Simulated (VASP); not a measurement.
VASP runs on Cs2CaBr4 (space group I4/mmm) share one base input (LDA (Ceperley-Alder, Perdew-Zunger), plane waves, VASP's LDA PAW potentials (set 64)) and change the settings named in each case.

**POSCAR**
```
Cs2CaBr4
1
   -2.8394600000     2.8394600000     9.0607500000
    2.8394600000    -2.8394600000     9.0607500000
    2.8394600000     2.8394600000    -9.0607500000
Cs Ca Br
2 1 4
Direct
  0.3578400000   0.3578400000   0.0000000000
  0.6421600000   0.6421600000   0.0000000000
  0.0000000000   0.0000000000   0.0000000000
  0.1596800000   0.1596800000   0.0000000000
  0.8403200000   0.8403200000   0.0000000000
  0.5000000000   0.0000000000   0.5000000000
  0.0000000000   0.5000000000   0.5000000000
```

INCAR:
```
SYSTEM = Cs2CaBr4
PREC = Accurate; ENCUT = 300; LREAL = .FALSE.
LASPH = .TRUE.
EDIFF = 1E-6; NELM = 100; ALGO = Normal
LMAXMIX = 4
ISMEAR = 0; SIGMA = 0.01
ISIF = 2
LWAVE = .FALSE.; LCHARG = .FALSE.
```

**KPOINTS**
```
K-points
0
G
3 3 3
```

POTCAR, in this order: Cs_sv Ca_sv Br (LDA.64 set). Program: vasp_std.

| change | E(σ→0) (eV/atom) | pressure (GPa) | largest force (eV/Å) |
|---|---|---|---|
| base run | -3.7494 | -1.84 | 0.170 |
| GGA = PS, POTCAR Cs_sv Ca_sv Br (PBE.64 set) | ? | ? | ? |
| GGA_COMPAT = .FALSE., LNONCOLLINEAR = .TRUE., LSORBIT = .TRUE., MAGMOM = 0.0 0.0 0.0 0.0 0.0 0.0 0.0 0.0 0.0 0.0 0.0 0.0 0.0 0.0 0.0 0.0 0.0 0.0 0.0 0.0 0.0, program vasp_ncl | -3.8076 | -1.84 | 0.168 |
| KPOINTS 7×7×7 Γ-centred mesh | -3.7499 | -1.85 | 0.170 |

Q: Fill in the missing entries.

A: 
- GGA = PS, POTCAR Cs_sv Ca_sv Br (PBE.64 set), E(σ→0) (eV/atom): -3.5609
- GGA = PS, POTCAR Cs_sv Ca_sv Br (PBE.64 set), pressure (GPa): -0.70
- GGA = PS, POTCAR Cs_sv Ca_sv Br (PBE.64 set), largest force (eV/Å): 0.091

Energies of different potentials or functionals have different zeros.

The structure comes from a computed database's Cs2CaBr4 entry (I4/mmm); how it stands against other phases isn't given here. The cell was not relaxed at this level, forces remain on its atoms.
